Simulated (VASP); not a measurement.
# A VASP study of LiSbSeS (PBE): structure first, properties next, part 2 of 6

What structure does LiSbSeS take at this level, and what are its properties? The cell is invented: it takes the structure of a Materials Project entry for AgSbSeS (space group 123 there), with some of its atoms replaced by other elements, volume scaled by an estimate. It may not be a known or stable phase.

VASP 6.6.1; PBE; plane waves and PAW (Sb, Se, S, Li_sv); invented cell.

So far, gap on the k-mesh (eV): step 2 (rough relaxation of the start cell) 0.321.

**3. Relaxing cell and atoms (PBE)**

Properties are meant for the cell that this level of theory prefers, so cell and atoms are relaxed first (ISIF = 3) until forces and stress are small; EDIFFG sets the threshold.

Input file INCAR:

```
SYSTEM = LiSbSeS
PREC = Accurate
ENCUT = 650
EDIFF = 1E-06
NELM = 100
ISMEAR = 0
SIGMA = 0.05
LREAL = .FALSE.
ALGO = Normal
GGA = PE
NBANDS = 16
LORBIT = 11
LWAVE = .FALSE.
LCHARG = .FALSE.
KPAR = 2
IBRION = 2
NSW = 60
ISIF = 3
EDIFFG = -0.01
```

Input file POSCAR:

```
LiSbSeS
1.0
    3.9548600834      0.0000000000      0.0000000000
    0.0000000000      3.9548600834      0.0000000000
    0.0000000000      0.0000000000      5.5021742452
Sb Se S Li
1 1 1 1
Direct
    0.5000000000      0.5000000000      0.5000000000
    0.5000000000      0.5000000000      0.0000000000
    0.0000000000      0.0000000000      0.5000000000
    0.0000000000      0.0000000000      0.0000000000
```

Input file KPOINTS:

```
Automatic mesh
0
Gamma
6 6 4
0 0 0
```

The projector-augmented-wave data sets are Sb, Se, S and Li_sv (PBE family, release 64).

Command:

```sh
mpirun -np 2 vasp_std
```

Log:

```text
[... set-up lines as in an earlier step ...]
 entering main loop
       N       E                     dE             d eps       ncg     rms          rms(c)
DAV:   1     0.106004450715E+03    0.10600E+03   -0.83889E+03   960   0.128E+03
DAV:   2    -0.853380834688E+01   -0.11454E+03   -0.11089E+03  1320   0.205E+02
DAV:   3    -0.165708320152E+02   -0.80370E+01   -0.79995E+01  1312   0.575E+01
DAV:   4    -0.169886505263E+02   -0.41782E+00   -0.41751E+00  1600   0.112E+01
DAV:   5    -0.169921161489E+02   -0.34656E-02   -0.34655E-02  1296   0.112E+00    0.662E+00
DAV:   6    -0.160760799293E+02    0.91604E+00   -0.14516E+00  1184   0.607E+00    0.451E+00
DAV:   7    -0.160029846542E+02    0.73095E-01   -0.60202E-01  1256   0.368E+00    0.225E+00
DAV:   8    -0.160016180085E+02    0.13666E-02   -0.11507E-01  1080   0.177E+00    0.684E-01
DAV:   9    -0.159973651037E+02    0.42529E-02   -0.20983E-02  1248   0.786E-01    0.169E-01
DAV:  10    -0.159977123180E+02   -0.34721E-03   -0.24159E-03  1200   0.273E-01    0.112E-01
DAV:  11    -0.159976825000E+02    0.29818E-04   -0.46288E-04  1184   0.107E-01    0.394E-02
DAV:  12    -0.159977062971E+02   -0.23797E-04   -0.91748E-05  1192   0.570E-02    0.178E-02
DAV:  13    -0.159977053855E+02    0.91154E-06   -0.78021E-06  1328   0.154E-02
   1 F= -.15997705E+02 E0= -.15997269E+02  d E =-.159977E+02
 curvature:   0.00 expect dE= 0.000E+00 dE for cont linesearch  0.000E+00
 trial: gam= 0.00000 g(F)=  0.000E+00 g(S)=  0.512E-02 ort = 0.000E+00 (trialstep = 0.100E+01)
 search vector abs. value=  0.512E-02
 bond charge predicted
       N       E                     dE             d eps       ncg     rms          rms(c)
DAV:   1    -0.160046340846E+02   -0.69278E-02   -0.27158E-01  1048   0.329E+00    0.433E-01
DAV:   2    -0.160021301611E+02    0.25039E-02   -0.11782E-02  1136   0.705E-01    0.184E-01
DAV:   3    -0.160010915901E+02    0.10386E-02   -0.13074E-03  1312   0.215E-01    0.783E-02
DAV:   4    -0.160009141433E+02    0.17745E-03   -0.52063E-04  1208   0.124E-01    0.199E-02
DAV:   5    -0.160009185959E+02   -0.44527E-05   -0.36600E-05  1192   0.352E-02    0.126E-02
DAV:   6    -0.160009196298E+02   -0.10339E-05   -0.28222E-06  1120   0.105E-02    0.297E-03
DAV:   7    -0.160009197266E+02   -0.96756E-07   -0.25924E-07   528   0.350E-03
   2 F= -.16000920E+02 E0= -.16000572E+02  d E =-.321434E-02
[...]
3 F= -.16001131E+02 E0= -.16000813E+02  d E =-.342550E-02
 curvature:  -0.67 expect dE=-0.357E-04 dE for cont linesearch -0.323E-08
 trial: gam= 0.00948 g(F)=  0.102E-65 g(S)=  0.535E-04 ort = 0.498E-05 (trialstep = 0.107E+01)
 search vector abs. value=  0.541E-04
 bond charge predicted
       N       E                     dE             d eps       ncg     rms          rms(c)
DAV:   1    -0.160012712908E+02   -0.14082E-03   -0.24620E-03  1032   0.276E-01    0.708E-02
DAV:   2    -0.160011753693E+02    0.95921E-04   -0.23143E-04  1336   0.898E-02    0.316E-02
DAV:   3    -0.160011569012E+02    0.18468E-04   -0.50021E-05  1176   0.368E-02    0.115E-02
DAV:   4    -0.160011553331E+02    0.15681E-05   -0.36378E-06  1200   0.115E-02    0.681E-03
DAV:   5    -0.160011556552E+02   -0.32207E-06   -0.59993E-07   504   0.501E-03
   4 F= -.16001156E+02 E0= -.16000834E+02  d E =-.247675E-04
 trial-energy change:   -0.000025  1 .order   -0.000024   -0.000057    0.000009
 step:   0.9179(harm=  0.9179)  dis= 0.00000  next Energy=   -16.001155 (dE=-0.246E-04)
 reached required accuracy - stopping structural energy minimisation
```

Run time: 77 s. Hardware: 2 MPI ranks of AMD EPYC 7R43, shared host; peak memory 0.54 GiB; 2.5 min of CPU time.

Parts of OUTCAR (step 3):

```text
  LATTYP: Found a simple tetragonal cell.
 ALAT       =     3.9548600834
 C/A-ratio  =     1.3912437176

The static configuration has the point symmetry D_4h.

 Found     30 irreducible k-points:

   k-points           NKPTS =     30   k-points in BZ     NKDIM =     30   number of bands    NBANDS=     16

   dimension x,y,z NGX =    36 NGY =   36 NGZ =   48
   dimension x,y,z NGXF=    72 NGYF=   72 NGZF=   96

   ENCUT  =  650.0 eV  47.77 Ry    6.91 a.u.   8.22  8.22 11.44*2*pi/ulx,y,z

   NELECT =      20.0000    total number of electrons

 E-fermi :   4.7387

 k-point     1 :       0.0000    0.0000    0.0000
  band No.  band energies     occupation
    ...
      6       0.7388      2.00000
      7       0.7388      2.00000
      8       3.3005      2.00000
      9       4.2634      2.00000
     10       4.2634      2.00000
     11       8.0795      0.00000
     12       8.9314      0.00000
     13       9.1945      0.00000
     14       9.1945      0.00000
     15      10.8939      0.00000
    ...

 k-point     2 :       0.1667    0.0000    0.0000
  band No.  band energies     occupation
    ...
      6       0.9863      2.00000
      7       1.3947      2.00000
      8       3.0418      2.00000
      9       3.6632      2.00000
     10       4.2959      2.00000
     11       7.9050      0.00000
     12       7.9800      0.00000
     13       9.0602      0.00000
     14       9.6888      0.00000
     15      10.4492      0.00000
    ...

  Total        0.0057910      0.0057910      0.0069365      0.0000000     -0.0000000     -0.0000000
  in kB        0.1080871      0.1080871      0.1294689      0.0000000     -0.0000000     -0.0000000
  external PRESSURE =       0.1152144 kB  Pullay stress =       0.0000000 kB

  energy-cutoff  :      650.00
  volume of cell :       85.84
      direct lattice vectors                 reciprocal lattice vectors
     3.934726291  0.000000000  0.000000000     0.254147284  0.000000000 -0.000000000
     0.000000000  3.934726291  0.000000000     0.000000000  0.254147284 -0.000000000
     0.000000000  0.000000000  5.544461883    -0.000000000 -0.000000000  0.180360154

 POSITION                                       TOTAL-FORCE (eV/Angst)
 -----------------------------------------------------------------------------------
      1.96736      1.96736      2.77223        -0.000000     -0.000000      0.000000
      1.96736      1.96736      0.00000        -0.000000     -0.000000      0.000000
      0.00000      0.00000      2.77223        -0.000000     -0.000000      0.000000
      3.93473      3.93473      0.00000         0.000000      0.000000      0.000000
 -----------------------------------------------------------------------------------
    total drift:                                0.000000      0.000000      0.000000

  FREE ENERGIE OF THE ION-ELECTRON SYSTEM (eV)
  ---------------------------------------------------
  free  energy   TOTEN  =       -16.0011556552 eV

  energy  without entropy=      -16.0005120702  energy(sigma->0) =      -16.00083386

 total charge
# of ion       s       p       d       tot
------------------------------------------
    1        1.296   0.878   0.069   2.243
    2        1.457   2.380   0.017   3.854
    3        1.364   2.309   0.000   3.672
    4        2.008   0.038   0.000   2.046
--------------------------------------------------
tot          6.124   5.604   0.086  11.815

[... 2 parts as in an earlier step ...]

[... 7 further parts left out ...]
```

CONTCAR:

```
LiSbSeS
   1.00000000000000
     3.9347262906567511    0.0000000000000000    0.0000000000000000
     0.0000000000000000    3.9347262906567511    0.0000000000000000
     0.0000000000000000    0.0000000000000000    5.5444618832154493
  Sb              Se              S               Li
     1     1     1     1
Direct
     0.5000000000000000    0.5000000000000000    0.5000000000000000
     0.5000000000000000    0.5000000000000000    0.0000000000000000
     0.0000000000000000    0.0000000000000000    0.5000000000000000
     1.0000000000000000    1.0000000000000000    0.0000000000000000
```

This mesh shows a gap, but another run on the same cell finds none, so it misses the points where the bands meet.

Step by step:

```
step  energy less that of the first step (eV)  largest force (eV/Å)  pressure (GPa)  volume (Å³)
   1                                   0.0000                0.0000           -0.04        86.06
   2                                  -0.0032                0.0000           -0.07        85.99
   3                                  -0.0034                0.0000           -0.07        85.97
   4                                  -0.0035                0.0000            0.01        85.84
```

```
conventional cell, symmetrised  before  after  change
                         a (Å)   3.955  3.935  -0.5 %
                         b (Å)   3.955  3.935  -0.5 %
                         c (Å)   5.502  5.544  +0.8 %
              volume (Å³/atom)   21.51  21.46  -0.3 %
```

Final coordinates:

```cif
data_structure
_symmetry_space_group_name_H-M 'P 1'
_symmetry_Int_Tables_number 1
_cell_length_a 3.9347
_cell_length_b 3.9347
_cell_length_c 5.5445
_cell_angle_alpha 90.000
_cell_angle_beta 90.000
_cell_angle_gamma 90.000
_cell_volume 85.84
loop_
_atom_site_label
_atom_site_type_symbol
_atom_site_fract_x
_atom_site_fract_y
_atom_site_fract_z
_atom_site_occupancy
Sb1 Sb 0.50000 0.50000 0.50000 1
Se2 Se 0.50000 0.50000 0.00000 1
S3 S 0.00000 0.00000 0.50000 1
Li4 Li 0.00000 0.00000 0.00000 1
```

This step gave:

- irreducible k-points: 30
- free energy (TOTEN): -16.00 eV
- energy at zero smearing: -16.00 eV
- Fermi energy: 4.739 eV
- pressure: 0.01152 GPa
- SCF cycles over all ionic steps: 30

It ends with forces that vanish by symmetry and a pressure of 0.01 GPa.

**4. Density, ELF and potential (PBE)**

A single point on the relaxed cell gives a clean self-consistent state, with density, ELF and potential written out.

Edit INCAR of step 3 so:

```diff
@@ -13,7 +13,5 @@
 LWAVE = .FALSE.
-LCHARG = .FALSE.
-KPAR = 2
-IBRION = 2
-NSW = 60
-ISIF = 3
-EDIFFG = -0.01
+LCHARG = .TRUE.
+ISIF = 2
+LELF = .TRUE.
+LVHAR = .TRUE.
```

Input file POSCAR:

```
LiSbSeS
1.0
    3.9347262907      0.0000000000      0.0000000000
    0.0000000000      3.9347262907      0.0000000000
    0.0000000000      0.0000000000      5.5444618832
Sb Se S Li
1 1 1 1
Direct
    0.5000000000      0.5000000000      0.5000000000
    0.5000000000      0.5000000000      0.0000000000
    0.0000000000      0.0000000000      0.5000000000
    0.0000000000      0.0000000000      0.0000000000
```

KPOINTS is that of step 3.

Command:

```sh
mpirun -np 2 vasp_std
```

Log:

```text
[banner, memory and clock lines left out]
running    2 mpi-ranks, on    1 nodes
 distrk:  each k-point on    2 cores,    1 groups
 distr:  one band on    1 cores,    2 groups

 POSCAR found type information on POSCAR SbSeS Li
 POSCAR found :  4 types and       4 ions
 LDA part: xc-table for (Slater+PW92), standard interpolation
 POSCAR, INCAR and KPOINTS ok, starting setup
 FFT: planning ... GRIDC
 FFT: planning ... GRID_SOFT
 FFT: planning ... GRID
 WAVECAR not read
 entering main loop
       N       E                     dE             d eps       ncg     rms          rms(c)
DAV:   1     0.107399338343E+03    0.10740E+03   -0.84373E+03   960   0.128E+03
DAV:   2    -0.892777960681E+01   -0.11633E+03   -0.11266E+03  1360   0.204E+02
DAV:   3    -0.166711646460E+02   -0.77434E+01   -0.77063E+01  1336   0.562E+01
DAV:   4    -0.170123508874E+02   -0.34119E+00   -0.34102E+00  1552   0.107E+01
DAV:   5    -0.170150145177E+02   -0.26636E-02   -0.26636E-02  1296   0.102E+00    0.671E+00
DAV:   6    -0.160852884065E+02    0.92973E+00   -0.14530E+00  1192   0.609E+00    0.455E+00
DAV:   7    -0.160063390340E+02    0.78949E-01   -0.64310E-01  1248   0.378E+00    0.222E+00
DAV:   8    -0.160044047567E+02    0.19343E-02   -0.11619E-01  1120   0.179E+00    0.669E-01
DAV:   9    -0.160008050386E+02    0.35997E-02   -0.20192E-02  1256   0.762E-01    0.173E-01
DAV:  10    -0.160011163374E+02   -0.31130E-03   -0.19968E-03  1192   0.256E-01    0.107E-01
DAV:  11    -0.160011053686E+02    0.10969E-04   -0.51085E-04  1200   0.110E-01    0.346E-02
DAV:  12    -0.160011193030E+02   -0.13934E-04   -0.82097E-05  1200   0.541E-02    0.210E-02
DAV:  13    -0.160011168005E+02    0.25025E-05   -0.15459E-05  1240   0.195E-02    0.499E-03
DAV:  14    -0.160011170231E+02   -0.22259E-06   -0.12359E-06   672   0.692E-03
   1 F= -.16001117E+02 E0= -.16000795E+02  d E =-.644569E-03
```

Wall time 45 s (2 MPI ranks); peak memory 0.36 GiB.

From OUTCAR (step 4):

```text
  LATTYP: Found a simple tetragonal cell.
 ALAT       =     3.9347262907
 C/A-ratio  =     1.4091099288

The static configuration has the point symmetry D_4h.

 Found     30 irreducible k-points:

   ENCUT  =  650.0 eV  47.77 Ry    6.91 a.u.   8.18  8.18 11.53*2*pi/ulx,y,z

   NELECT =      20.0000    total number of electrons

 E-fermi :   4.7387

 k-point     1 :       0.0000    0.0000    0.0000
  band No.  band energies     occupation
    ...
      6       0.7387      2.00000
      7       0.7387      2.00000
      8       3.3003      2.00000
      9       4.2635      2.00000
     10       4.2635      2.00000
     11       8.0793      0.00000
     12       8.9313      0.00000
     13       9.1944      0.00000
     14       9.1944      0.00000
     15      10.8938      0.00000
    ...

 k-point     2 :       0.1667    0.0000    0.0000
  band No.  band energies     occupation
    ...
      6       0.9862      2.00000
      7       1.3946      2.00000
      8       3.0417      2.00000
      9       3.6633      2.00000
     10       4.2959      2.00000
     11       7.9049      0.00000
     12       7.9799      0.00000
     13       9.0601      0.00000
     14       9.6888      0.00000
     15      10.4492      0.00000
    ...

  Total        0.0083649      0.0083649      0.0111561      0.0000000     -0.0000000      0.0000000
  in kB        0.1561279      0.1561279      0.2082249      0.0000000     -0.0000000      0.0000000
  external PRESSURE =       0.1734936 kB  Pullay stress =       0.0000000 kB

  energy-cutoff  :      650.00
  volume of cell :       85.84
      direct lattice vectors                 reciprocal lattice vectors
     3.934726291  0.000000000  0.000000000     0.254147284  0.000000000  0.000000000
     0.000000000  3.934726291  0.000000000     0.000000000  0.254147284  0.000000000
     0.000000000  0.000000000  5.544461883     0.000000000  0.000000000  0.180360154

 POSITION                                       TOTAL-FORCE (eV/Angst)
 -----------------------------------------------------------------------------------
      1.96736      1.96736      2.77223         0.000000      0.000000      0.000000
      1.96736      1.96736      0.00000         0.000000      0.000000      0.000000
      0.00000      0.00000      2.77223         0.000000      0.000000      0.000000
      0.00000      0.00000      0.00000         0.000000      0.000000      0.000000
 -----------------------------------------------------------------------------------
    total drift:                               -0.000000      0.000000     -0.000000

  FREE ENERGIE OF THE ION-ELECTRON SYSTEM (eV)
  ---------------------------------------------------
  free  energy   TOTEN  =       -16.0011170231 eV

  energy  without entropy=      -16.0004724545  energy(sigma->0) =      -16.00079474

[... 5 parts as in an earlier step ...]

[... 6 further parts left out ...]
```

This step gave:

* SCF cycles: 14
* pressure: 0.01735 GPa

Valence electrons inside each PAW sphere by angular momentum. Sphere charges, by row:

```
atom  s (e)  p (e)  d (e)  tot (e)
 Sb1  1.296  0.878  0.069    2.243
 Se2  1.457   2.38  0.017    3.854
  S3  1.364  2.309      0    3.672
 Li4  2.008  0.038      0    2.046
```

Electrostatic potential energy in the ac plane at fractional y = 0.000, with atoms of S and Li within 0.2 Å of it. With pseudopotentials it is smooth inside the atoms' cores, unlike the true potential.

Ten even steps from '0' (-78 eV) to '9' (4 eV), each cell a mean:
```
46899999999985
78999999999988
99999999999999
99999999999999
99999999999999
99999999999999
67899999999987
12689999999852
00389999999720
00389999999710
01589999999840
46899999999975
89999999999998
99999999999999
99999999999999
99999999999999
88999999999998
46899999999986
24899999999973
```
Columns run along a (3.9 Å; values clipped at the 3rd and 97th percentile), rows up along c (5.5 Å). Atoms in or near the plane, at fractional coordinates: S at (0.00, 0.50), Li at (0.00, 0.00).

Valence density in the ac plane at fractional y = 0.000, with atoms of S and Li within 0.2 Å of it. It is the smooth field of the valence electrons, not physical close to the nuclei.

Ten steps, logarithmic in the rise over the least value, from '0' (0.03 × 1e0 e/Å³) to '9' (8.65 × 1e0 e/Å³), each cell a mean:
```
87200000000047
53100000000014
00000000000000
10000000000000
22110000000112
33211000001233
55431000012345
55542100013455
34543110123454
04543110123454
55542100113455
55432100012345
44321000001234
22110000000122
11000000000011
00000000000000
31000000000002
86200000000037
98300000000158
```
Columns run along a (3.9 Å), rows up along c (5.5 Å). Atoms in or near the plane, at fractional coordinates: S at (0.00, 0.50), Li at (0.00, 0.00).

ELF in the ac plane at fractional y = 0.000, with atoms of S and Li within 0.2 Å of it. It is the smooth field of the valence electrons, not physical close to the nuclei.

Ten even steps from '0' (0.14 × 1e-1) to '9' (9.77 × 1e-1), each cell a mean:
```
97000000000028
41000000000002
00000000000000
22100000000012
77520000001367
98752000013688
99874100025789
88875200036888
46886210136875
35786210136875
77875200136887
99874100025789
99863000014689
87631000001468
44210000000134
00000000000000
10000000000000
96000000000017
99100000000049
```
Columns run along a (3.9 Å), rows up along c (5.5 Å). Atoms in or near the plane, at fractional coordinates: S at (0.00, 0.50), Li at (0.00, 0.00).

In this run the pressure is 0.02 GPa, small enough to go on.

[end of part 2 of 6]

[Lines on the potential files, build, host, timing and source positions are cut from VASP's logs without a mark.]

[Logs are printed without paths, hosts, clocks, repeated set-up lines and the standing remarks that a program may print on its own settings, such as how far it seeks lower states.]

[Hosts, paths, dates, database ids (printed as entryN), source tags and the programs' standing remarks are cut or masked in the printed files.]

[A measured line is paired with the nearest computed mode of its activity, which favours agreement.]

[In band tables of VASP the shares of atoms and orbitals are scaled to a sum of 1 inside the atoms' spheres.]
